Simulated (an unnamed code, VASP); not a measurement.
# TiSe2 in two plane-wave programs

One calculation is typed for both programs; each brings its own data sets and cutoff. How far apart do they land? The cell is taken from a series of runs on this material, whose earlier steps may have relaxed, scaled, displaced or heated it; both programs get it as it stands.

Method: plane waves, with VASP 6.6.1 beside it; zone-centre phonons at PBE, in the unnamed code.

### Step 1. The structure

The cell holds 3 atoms: 1 Ti and 2 Se. Cell: a = 3.494 Å, b = 3.546 Å, c = 30.460 Å, α = 90.0°, β = 90.0°, γ = 119.5°. Vacuum lies along c.

Structure file:

```xyz
3
Lattice="3.4936 0.0000 0.0000 -1.7468 3.0860 0.0000 0.0000 0.0000 30.4600" Properties=species:S:1:pos:R:3
Ti    0.0000    2.0630   10.0000
Se    1.7468    1.0259   11.6102
Se    1.7468    1.0259    8.3898
```

### Step 2. VASP: zone-centre phonons, PBE

Second derivatives magnify differences that forces hide, and they need a tight electronic threshold.

Lines of VASP's logs that name or quote its potential files are left out.

Contents of INCAR:

```
SYSTEM = TiSe2
PREC = Accurate
ENCUT = 500
EDIFF = 1E-08
NELM = 120
ISMEAR = 0
SIGMA = 0.01
LREAL = .FALSE.
ALGO = Normal
GGA = PE
NBANDS = 18
LASPH = .TRUE.
LORBIT = 11
LWAVE = .FALSE.
LCHARG = .FALSE.
ISIF = 2
IBRION = 8
GGA_COMPAT = .FALSE.
EFERMI = MIDGAP
NELMDL = -8
KPAR = 2
```

Contents of POSCAR:

```
TiSe2
1.0
    3.4935676251      0.0000000000      0.0000000000
   -1.7467838126      3.0860286794      0.0000000000
    0.0000000000      0.0000000000     30.4600000000
Ti Se
1 2
Direct
    0.3342405344      0.6684810688      0.3282994091
    0.6662130661      0.3324261323      0.3811624790
    0.6662130661      0.3324261323      0.2754363392
```

Contents of KPOINTS:

```
Automatic mesh
0
Gamma
9 9 1
0 0 0
```

Potentials, in the order of the species: Ti_sv and Se (PBE family, release 64).

The run is started by

```bash
$ mpirun -np 2 vasp_std
```

Numbers of over 12 decimals in the logs are rounded to 6 here.

Output:

```text
[banner, memory and clock lines left out]
running    2 mpi-ranks, on    1 nodes
 distrk:  each k-point on    1 cores,    2 groups
 distr:  one band on    1 cores,    1 groups

 POSCAR found type information on POSCAR TiSe
 POSCAR found :  2 types and       3 ions
 LDA part: xc-table for (Slater+PW92), standard interpolation
 POSCAR, INCAR and KPOINTS ok, starting setup
 FFT: planning ... GRIDC
 FFT: planning ... GRID_SOFT
 FFT: planning ... GRID
 WAVECAR not read
 entering main loop
       N       E                     dE             d eps       ncg     rms          rms(c)
DAV:   1     0.164333654755E+03    0.16433E+03   -0.10256E+04  1100   0.959E+02
DAV:   2     0.343191784584E+01   -0.16090E+03   -0.15759E+03  1214   0.231E+02
DAV:   3    -0.198625348448E+02   -0.23294E+02   -0.23101E+02  1570   0.820E+01
DAV:   4    -0.209410101570E+02   -0.10785E+01   -0.10752E+01  1292   0.167E+01
DAV:   5    -0.210227054644E+02   -0.81695E-01   -0.81645E-01  1354   0.357E+00
DAV:   6    -0.210236915454E+02   -0.98608E-03   -0.98602E-03  1248   0.471E-01
DAV:   7    -0.210237175163E+02   -0.25971E-04   -0.25970E-04  1376   0.685E-02
DAV:   8    -0.210237177435E+02   -0.22717E-06   -0.22711E-06  1272   0.706E-03    0.120E+01
DAV:   9    -0.202854472779E+02    0.73827E+00   -0.39414E+01  1134   0.439E+01    0.156E+01
DAV:  10    -0.185991625407E+02    0.16863E+01   -0.49305E+01  1182   0.416E+01    0.629E+00
DAV:  11    -0.178265246492E+02    0.77264E+00   -0.32017E+00  1036   0.145E+01    0.130E+00
DAV:  12    -0.178430127961E+02   -0.16488E-01   -0.19719E-01  1266   0.287E+00    0.121E+00
DAV:  13    -0.178338583594E+02    0.91544E-02   -0.50924E-02  1102   0.187E+00    0.207E-01
DAV:  14    -0.178338364030E+02    0.21956E-04   -0.16838E-03  1092   0.364E-01    0.189E-01
[...]
DAV:  24    -0.178334924088E+02   -0.57400E-05   -0.42902E-07   992   0.398E-03    0.620E-04
DAV:  25    -0.178334939013E+02   -0.14925E-05   -0.42103E-08   934   0.142E-03    0.221E-04
DAV:  26    -0.178334958792E+02   -0.19779E-05   -0.65005E-08   876   0.814E-04    0.204E-04
DAV:  27    -0.178334960867E+02   -0.20751E-06   -0.12000E-09   896   0.283E-04    0.966E-05
DAV:  28    -0.178334965684E+02   -0.48166E-06   -0.48819E-09   832   0.210E-04    0.737E-05
DAV:  29    -0.178334966188E+02   -0.50443E-07    0.87581E-10   604   0.137E-04    0.321E-05
DAV:  30    -0.178334966679E+02   -0.49109E-07    0.84028E-10   658   0.897E-05    0.257E-05
DAV:  31    -0.178334966726E+02   -0.46889E-08    0.12404E-09   550   0.465E-05
   1 F= -.17833497E+02 E0= -.17833497E+02  d E =0.000000E+00
 Linear response reoptimize wavefunctions to high precision
DAV:   1    -0.178334966751E+02   -0.24665E-08    0.12400E-09   568   0.270E-05
DAV:   2    -0.178334966751E+02    0.54570E-11    0.12615E-09   546   0.119E-05
DAV:   3    -0.178334966751E+02   -0.36380E-11    0.12700E-09   532   0.480E-06
 Linear response DOF=           6
 Linear response progress:
  Degree of freedom:   1/  6
       N       E                     dE             d eps       ncg     rms          rms(c)
RMM:   1    -0.721434238775E+00   -0.72143E+00    0.10738E+01  1505   0.131E+02
RMM:   2    -0.696302225642E+00    0.25132E-01   -0.28564E-01  2433   0.425E+00    0.218E-01
RMM:   3    -0.693613579533E+00    0.26886E-02   -0.21942E-02  2748   0.917E-01    0.114E-01
RMM:   4    -0.693741110578E+00   -0.12753E-03   -0.16041E-02  3051   0.475E-01    0.363E-02
RMM:   5    -0.695181466873E+00   -0.14404E-02   -0.96653E-04  3116   0.160E-01    0.158E-02
RMM:   6    -0.695761208867E+00   -0.57974E-03   -0.34530E-04  3099   0.737E-02    0.781E-03
RMM:   7    -0.695765918583E+00   -0.47097E-05   -0.42209E-05  3134   0.319E-02    0.223E-03
RMM:   8    -0.695750712924E+00    0.15206E-04   -0.11999E-05  3421   0.148E-02    0.119E-03
RMM:   9    -0.695792245951E+00   -0.41533E-04   -0.26522E-06  3368   0.667E-03    0.300E-04
RMM:  10    -0.695788800015E+00    0.34459E-05   -0.79382E-07  3492   0.315E-03    0.108E-04
RMM:  11    -0.695788910633E+00   -0.11062E-06   -0.80311E-07  3389   0.170E-03    0.102E-04
RMM:  12    -0.695794527146E+00   -0.56165E-05   -0.31042E-07  3272   0.908E-04    0.572E-05
[...]
RMM:  16    -0.700819321475E+00   -0.95066E-06   -0.10426E-06  1972   0.400E-04    0.994E-06
RMM:  17    -0.700819422367E+00   -0.10089E-06   -0.92789E-07  2009   0.327E-04    0.522E-06
RMM:  18    -0.700819263809E+00    0.15856E-06   -0.83417E-07  2041   0.276E-04    0.786E-06
RMM:  19    -0.700819329246E+00   -0.65437E-07   -0.76530E-07  1955   0.238E-04    0.618E-06
RMM:  20    -0.700819333782E+00   -0.45362E-08   -0.69859E-07  2102   0.207E-04    0.721E-06
RMM:  21    -0.700819353226E+00   -0.19444E-07   -0.77605E-07  2020   0.181E-04    0.879E-06
RMM:  22    -0.700819371943E+00   -0.18717E-07   -0.62853E-07  1894   0.162E-04    0.104E-05
RMM:  23    -0.700819378857E+00   -0.69143E-08   -0.66341E-07  1441   0.145E-04    0.131E-05
RMM:  24    -0.700819384546E+00   -0.56889E-08   -0.57354E-07  1328   0.131E-04    0.162E-05
RMM:  25    -0.700819386016E+00   -0.14701E-08   -0.52696E-07   886   0.119E-04    0.185E-05
RMM:  26    -0.700819324647E+00    0.61369E-07   -0.50003E-07  1837   0.110E-04    0.183E-05
RMM:  27    -0.700819328705E+00   -0.40574E-08   -0.45137E-07  2018   0.101E-04    0.168E-05
 first order change of Fermi-energy  -0.96766E+00
[...]
RMM:  13    -0.782356450731E+00    0.54558E-05   -0.29314E-06  1909   0.269E-03    0.100E-04
RMM:  14    -0.782353274027E+00    0.31767E-05   -0.23835E-06  1887   0.210E-03    0.786E-05
[...]
RMM:  25    -0.782355331905E+00    0.36806E-08   -0.48030E-06  1690   0.276E-04    0.520E-05
RMM:  26    -0.782355340702E+00   -0.87965E-08   -0.40076E-06  1662   0.244E-04    0.602E-05
RMM:  27    -0.782355346923E+00   -0.62215E-08   -0.30542E-06  1275   0.217E-04    0.653E-05
RMM:  28    -0.782355345418E+00    0.15058E-08   -0.22292E-06  1293   0.196E-04    0.663E-05
RMM:  29    -0.782355362520E+00   -0.17102E-07   -0.14292E-06  2351   0.190E-04    0.476E-05
RMM:  30    -0.782355335252E+00    0.27268E-07   -0.14470E-06  2004   0.165E-04    0.469E-05
RMM:  31    -0.782355331099E+00    0.41529E-08   -0.84923E-07  2041   0.153E-04    0.439E-05
RMM:  32    -0.782355320342E+00    0.10757E-07   -0.15141E-06  1785   0.138E-04    0.439E-05
 first order change of Fermi-energy  -0.12133E-03
 force on displaced ion       1 direction 3 :  -0.000   0.003 -11.235
 Linear response progress:
  Degree of freedom:   4/  6
       N       E                     dE             d eps       ncg     rms          rms(c)
RMM:   1    -0.793171828693E-01   -0.79317E-01    0.24047E-04  3622   0.141E+00
RMM:   2    -0.751297679813E-01    0.41874E-02   -0.44627E-03  2830   0.358E-01    0.723E-02
RMM:   3    -0.755161018514E-01   -0.38633E-03   -0.11103E-03  3360   0.135E-01    0.437E-02
RMM:   4    -0.760682319268E-01   -0.55213E-03   -0.32766E-04  3278   0.839E-02    0.780E-03
RMM:   5    -0.760302713819E-01    0.37961E-04   -0.97860E-05  3741   0.376E-02    0.501E-03
RMM:   6    -0.760271876951E-01    0.30837E-05   -0.19871E-05  3774   0.164E-02    0.229E-03
RMM:   7    -0.760398675176E-01   -0.12680E-04   -0.47290E-06  3772   0.767E-03    0.130E-03
RMM:   8    -0.760429782043E-01   -0.31107E-05   -0.64043E-06  3683   0.400E-03    0.915E-04
RMM:   9    -0.760463404547E-01   -0.33623E-05    0.30986E-06  3635   0.229E-03    0.254E-04
RMM:  10    -0.760466231302E-01   -0.28268E-06    0.12872E-06  3909   0.125E-03    0.916E-05
RMM:  11    -0.760466277116E-01   -0.45814E-08    0.10167E-06  3935   0.599E-04    0.416E-05
RMM:  12    -0.760466259666E-01    0.17449E-08    0.15231E-07  3911   0.319E-04    0.196E-05
RMM:  13    -0.760465640107E-01    0.61956E-07    0.21152E-07  3908   0.181E-04    0.160E-05
RMM:  14    -0.760465018898E-01    0.62121E-07   -0.10632E-07  3882   0.103E-04    0.694E-06
RMM:  15    -0.760465203223E-01   -0.18433E-07    0.32138E-08  3923   0.608E-05    0.406E-06
RMM:  16    -0.760465183550E-01    0.19673E-08   -0.23877E-08  4003   0.348E-05    0.281E-06
 first order change of Fermi-energy  -0.39399E-03
 force on displaced ion       2 direction 1 :  -2.121   0.026  -0.002
 Linear response progress:
  Degree of freedom:   5/  6
       N       E                     dE             d eps       ncg     rms          rms(c)
RMM:   1    -0.799859945781E-01   -0.79986E-01    0.88382E-04  2198   0.141E+00
RMM:   2    -0.756833617604E-01    0.43026E-02   -0.45208E-03  1755   0.356E-01    0.722E-02
RMM:   3    -0.760584886828E-01   -0.37513E-03   -0.11012E-03  2048   0.134E-01    0.436E-02
RMM:   4    -0.765923673429E-01   -0.53388E-03   -0.30635E-04  1931   0.852E-02    0.115E-02
RMM:   5    -0.765869936607E-01    0.53737E-05   -0.91840E-05  2081   0.460E-02    0.933E-03
RMM:   6    -0.765572603563E-01    0.29733E-04   -0.17000E-05  2112   0.218E-02    0.339E-03
RMM:   7    -0.765646617170E-01   -0.74014E-05   -0.33529E-06  2340   0.107E-02    0.169E-03
RMM:   8    -0.765732091767E-01   -0.85475E-05   -0.97244E-07  2274   0.474E-03    0.727E-04
RMM:   9    -0.765761971171E-01   -0.29879E-05    0.33813E-06  2367   0.244E-03    0.345E-04
RMM:  10    -0.765779715197E-01   -0.17744E-05    0.11437E-06  2377   0.126E-03    0.111E-04
RMM:  11    -0.765772834555E-01    0.68806E-06    0.20991E-06  2352   0.673E-04    0.727E-05
RMM:  12    -0.765774498385E-01   -0.16638E-06   -0.77836E-07  2406   0.375E-04    0.218E-05
RMM:  13    -0.765775037885E-01   -0.53950E-07    0.50481E-07  2387   0.206E-04    0.139E-05
RMM:  14    -0.765775074314E-01   -0.36429E-08   -0.87313E-08  2372   0.111E-04    0.649E-06
 first order change of Fermi-energy   0.48367E+00
 force on displaced ion       2 direction 2 :   0.000  -2.289   0.128
 Linear response progress:
  Degree of freedom:   6/  6
       N       E                     dE             d eps       ncg     rms          rms(c)
RMM:   1    -0.127060860210E+00   -0.12706E+00    0.12938E-02  2163   0.152E+00
RMM:   2    -0.121934942690E+00    0.51259E-02   -0.46114E-03  1800   0.350E-01    0.122E-01
RMM:   3    -0.122092611154E+00   -0.15767E-03   -0.87896E-04  1750   0.216E-01    0.122E-01
RMM:   4    -0.121991078220E+00    0.10153E-03   -0.41957E-04  1783   0.157E-01    0.530E-02
RMM:   5    -0.122085282974E+00   -0.94205E-04   -0.20280E-04  2018   0.723E-02    0.195E-02
RMM:   6    -0.122116944160E+00   -0.31661E-04   -0.57789E-05  2132   0.426E-02    0.115E-02
RMM:   7    -0.122105555669E+00    0.11388E-04   -0.22996E-05  2161   0.217E-02    0.381E-03
RMM:   8    -0.122106830904E+00   -0.12752E-05    0.34512E-07  2224   0.101E-02    0.143E-03
RMM:   9    -0.122108926929E+00   -0.20960E-05   -0.24618E-06  2321   0.472E-03    0.944E-04
RMM:  10    -0.122109841604E+00   -0.91467E-06   -0.19108E-06  2205   0.271E-03    0.316E-04
RMM:  11    -0.122109712250E+00    0.12935E-06   -0.10114E-06  2311   0.131E-03    0.244E-04
RMM:  12    -0.122109869786E+00   -0.15754E-06   -0.14885E-06  2067   0.883E-04    0.140E-04
RMM:  13    -0.122110304901E+00   -0.43511E-06   -0.80138E-07  2113   0.572E-04    0.128E-04
RMM:  14    -0.122110620752E+00   -0.31585E-06   -0.70138E-07  2311   0.320E-04    0.560E-05
RMM:  15    -0.122110856012E+00   -0.23526E-06    0.47832E-07  2273   0.171E-04    0.451E-05
RMM:  16    -0.122110971720E+00   -0.11571E-06   -0.48128E-08  2180   0.137E-04    0.141E-05
RMM:  17    -0.122110996385E+00   -0.24665E-07   -0.17054E-08  2207   0.906E-05    0.273E-05
RMM:  18    -0.122111024003E+00   -0.27618E-07   -0.18576E-07  2314   0.466E-05    0.172E-05
RMM:  19    -0.122111045759E+00   -0.21756E-07   -0.77200E-08  2146   0.353E-05    0.494E-06
RMM:  20    -0.122111052089E+00   -0.63308E-08   -0.33014E-08  2129   0.230E-05    0.372E-06
 first order change of Fermi-energy  -0.16766E+00
 force on displaced ion       2 direction 3 :  -0.000   0.167  -9.272
 Linear response finished
```

From OUTCAR (step 2):

```text
ion  position               nearest neighbor table
   1  0.334  0.668  0.328-   2 2.59   3 2.59   2 2.59   3 2.59   2 2.61   3 2.61
   2  0.666  0.332  0.381-   1 2.59   1 2.59   1 2.61
   3  0.666  0.332  0.275-   1 2.59   1 2.59   1 2.61

  LATTYP: Found a base centered orthorhombic cell.
 ALAT       =     3.4935676251
 B/A-ratio  =     1.7666918237
 C/A-ratio  =     8.7188808887

 Subroutine GETGRP returns: Found  4 space group operations
 (whereof  2 operations were pure point group operations)

The static configuration has the point symmetry C_1h.
 The point group associated with its full space group is C_2v.

 Found     25 irreducible k-points:

   k-points           NKPTS =     25   k-points in BZ     NKDIM =     25   number of bands    NBANDS=     18

   dimension x,y,z NGX =    28 NGY =   28 NGZ =  224
   dimension x,y,z NGXF=    56 NGYF=   56 NGZF=  448

   ENCUT  =  500.0 eV  36.75 Ry    6.06 a.u.   6.37  6.47 55.54*2*pi/ulx,y,z

   NELECT =      24.0000    total number of electrons

 k-points in reciprocal lattice and weights: Automatic mesh
   0.00000000  0.00000000  0.00000000       0.012
   0.11111111  0.00000000  0.00000000       0.049
   0.22222222  0.00000000  0.00000000       0.049
   0.33333333  0.00000000  0.00000000       0.049
   0.44444444  0.00000000  0.00000000       0.049
   0.00000000  0.11111111  0.00000000       0.025
   0.11111111  0.11111111  0.00000000       0.049
   0.22222222  0.11111111  0.00000000       0.049
   0.33333333  0.11111111  0.00000000       0.049
[...]
0.00000000  0.44444444  0.00000000       0.025
   0.11111111  0.44444444  0.00000000       0.025

 average (electrostatic) potential at core
       1 -85.1402       2 -61.3301       3 -61.3301

  Total       -0.2720188     -0.9447494      0.0581946      0.0000000      0.0000000      0.0000000
  in kB       -1.3271211     -4.6092282      0.2839188      0.0000000      0.0000000      0.0000000
  external PRESSURE =      -1.8841435 kB  Pullay stress =       0.0000000 kB

  energy-cutoff  :      500.00
  volume of cell :      328.40
      direct lattice vectors                 reciprocal lattice vectors
     3.493567625  0.000000000  0.000000000     0.286240344  0.162020529  0.000000000
    -1.746783813  3.086028679  0.000000000     0.000000000  0.324041059  0.000000000
     0.000000000  0.000000000 30.460000000     0.000000000  0.000000000  0.032829941

 POSITION                                       TOTAL-FORCE (eV/Angst)
 -----------------------------------------------------------------------------------
     -0.00000      2.06295     10.00000        -0.000000      0.001606      0.000000
      1.74678      1.02588     11.61021         0.000000     -0.000803      0.021809
      1.74678      1.02588      8.38979         0.000000     -0.000803     -0.021809
 -----------------------------------------------------------------------------------
    total drift:                                0.000000      0.000258      0.000004

 Eigenvectors and eigenvalues of the dynamical matrix
 ----------------------------------------------------

   1 f  =    8.644425 THz    54.314523 2PiTHz  288.346976 cm-1    35.750453 meV
             X         Y         Z           dx          dy          dz
     -0.000000  2.062952 10.000000     0.000000   -0.000000   -0.876035
      1.746784  1.025877 11.610209     0.000000   -0.009342    0.340872
      1.746784  1.025877  8.389791    -0.000000    0.009342    0.340872

   2 f  =    6.852190 THz    43.053577 2PiTHz  228.564442 cm-1    28.338366 meV
             X         Y         Z           dx          dy          dz
     -0.000000  2.062952 10.000000    -0.000000    0.867379   -0.000000
      1.746784  1.025877 11.610209     0.000000   -0.337861    0.098371
      1.746784  1.025877  8.389791     0.000000   -0.337861   -0.098371

   3 f  =    6.688543 THz    42.025354 2PiTHz  223.105771 cm-1    27.661578 meV
             X         Y         Z           dx          dy          dz
     -0.000000  2.062952 10.000000    -0.875853   -0.000000   -0.000000
      1.746784  1.025877 11.610209     0.341234    0.000000   -0.000000
      1.746784  1.025877  8.389791     0.341234    0.000000    0.000000

   4 f  =    6.316478 THz    39.687602 2PiTHz  210.695030 cm-1    26.122843 meV
             X         Y         Z           dx          dy          dz
     -0.000000  2.062952 10.000000    -0.000000   -0.121732    0.000000
      1.746784  1.025877 11.610209     0.000000    0.047619    0.700231
      1.746784  1.025877  8.389791     0.000000    0.047619   -0.700231

   5 f  =    1.805354 THz    11.343373 2PiTHz   60.220124 cm-1     7.466340 meV
             X         Y         Z           dx          dy          dz
     -0.000000  2.062952 10.000000    -0.000000   -0.000000   -0.011604
      1.746784  1.025877 11.610209    -0.000000    0.707045    0.004467
      1.746784  1.025877  8.389791     0.000000   -0.707045    0.004467

   6 f  =    1.645976 THz    10.341970 2PiTHz   54.903839 cm-1     6.807205 meV
             X         Y         Z           dx          dy          dz
     -0.000000  2.062952 10.000000     0.000000    0.000000   -0.000000
      1.746784  1.025877 11.610209     0.707107    0.000000    0.000000
      1.746784  1.025877  8.389791    -0.707107   -0.000000    0.000000

   7 f/i=    0.001802 THz     0.011325 2PiTHz    0.060122 cm-1     0.007454 meV
             X         Y         Z           dx          dy          dz
     -0.000000  2.062952 10.000000     0.482577    0.000000   -0.000000
      1.746784  1.025877 11.610209     0.619322    0.000000   -0.000000
      1.746784  1.025877  8.389791     0.619322    0.000000   -0.000000

   8 f/i=    0.002123 THz     0.013339 2PiTHz    0.070817 cm-1     0.008780 meV
             X         Y         Z           dx          dy          dz
     -0.000000  2.062952 10.000000     0.000000   -0.482530    0.000000
      1.746784  1.025877 11.610209     0.000000   -0.619340    0.000175
      1.746784  1.025877  8.389791     0.000000   -0.619340   -0.000175

   9 f/i=    0.002301 THz     0.014457 2PiTHz    0.076751 cm-1     0.009516 meV
             X         Y         Z           dx          dy          dz
     -0.000000  2.062952 10.000000    -0.000000   -0.000000   -0.482108
      1.746784  1.025877 11.610209    -0.000000   -0.000043   -0.619505
      1.746784  1.025877  8.389791    -0.000000    0.000043   -0.619505

 ELASTIC MODULI CONTR FROM IONIC RELAXATION (kBar)
 Direction    XX          YY          ZZ          XY          YZ          ZX
 --------------------------------------------------------------------------------
 XX         -30.6761    -16.3197    -86.3434      0.0000     -0.0000     -0.0000
 YY         -16.3197    -27.1353    -85.1172      0.0000      0.0000      0.0000
 ZZ         -86.3434    -85.1172   -326.2266      0.0000     -0.0000      0.0000
 XY           0.0000      0.0000      0.0000     -9.8260     -0.0000      0.0000
 YZ          -0.0000      0.0000     -0.0000     -0.0000    -28.1889      0.0000
 ZX          -0.0000      0.0000      0.0000     -0.0000      0.0000    -13.1007
 --------------------------------------------------------------------------------
```

This run has no spin polarisation, so a moment on Ti, if there is one, isn't seen. Energies printed during the response cycles are not total energies of the cell.

[end of part 1 of 2]

[Lines on the potential files, build, host, timing and source positions are cut from VASP's logs without a mark.]

[Logs are printed without paths, hosts, clocks, repeated set-up lines and the standing remarks that a program may print on its own settings, such as how far it seeks lower states.]

[Hosts, paths, dates, database ids (printed as entryN), source tags and the programs' standing remarks are cut or masked in the printed files.]
